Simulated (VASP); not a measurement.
VASP runs on MnAs (space group P6_3/mmc) share one base input (PBE GGA, plane waves, VASP's PBE PAW potentials (set 64)) and change the settings named in each case.

### KPOINTS
```
Automatic mesh
0
Gamma
7 7 4
0 0 0
```

### POSCAR
```
MnAs
1.0
  3.7073820000   0.0000000000   0.0000000000
 -1.8536910000   3.2106870000   0.0000000000
  0.0000000000   0.0000000000   5.6550660000
Mn As
2 2
Cart
  0.0000000000   0.0000000000   0.0000000000
  0.0000000000   0.0000000000   2.8275330000
  1.8536928537   1.0702279298   4.2412995000
 -0.0000018537   2.1404590702   1.4137665000
```

**INCAR**
```
SYSTEM = MnAs
PREC = Accurate
ENCUT = 300
EDIFF = 1E-6
NELM = 100
ALGO = Normal
LREAL = .FALSE.
LASPH = .TRUE.
ISMEAR = -1
SIGMA = 0.1
GGA = PE
LMAXMIX = 4
LWAVE = .FALSE.
LCHARG = .FALSE.
ISIF = 2
ISPIN = 2
LORBIT = 11
```

POTCAR, in this order: Mn_pv As (PBE.64 set). Program: vasp_std. The INCAR's line for the spin-polarised start is left out here.

| change | E(σ→0) (eV/atom) | pressure (GPa) | −TS (eV) |
|---|---|---|---|
| base run | -7.0624 | -3.34 | -0.0854 |
| GGA removed, POTCAR Mn_pv As (LDA.64 set) | -7.7598 | … | … |
| GGA_COMPAT = .FALSE., ISPIN removed, LNONCOLLINEAR = .TRUE., LSORBIT = .TRUE., another spin-polarised start, program vasp_ncl | -7.0757 | … | -0.0854 |
| KPOINTS 1×1×1 Γ-centred mesh | -4.5965 | -10.00 | -0.2616 |

**Question.** Fill in the missing entries.

**Answer.** 
- GGA removed, POTCAR Mn_pv As (LDA.64 set), pressure (GPa): -14.97
- GGA removed, POTCAR Mn_pv As (LDA.64 set), −TS (eV): -0.1059
- GGA_COMPAT = .FALSE., ISPIN removed, LNONCOLLINEAR = .TRUE., LSORBIT = .TRUE., another spin-polarised start, program vasp_ncl, pressure (GPa): -3.32

Energies of different potentials or functionals have different zeros.  The run has a spin-polarised start. At 300 eV the pressure can carry a Pulay error.

Left out are runs that ran out of time, are held back, or changed the cell or the kind of run, fixed moments of cells without a moment, rows past the twelfth, gaps on odd meshes, pressures of charged cells and columns that move by less than the noise.

The structure comes from a computed database's MnAs entry; how it stands against other phases isn't given here. The cell was not relaxed at this level, its lattice was scaled by up to 2.5 %.
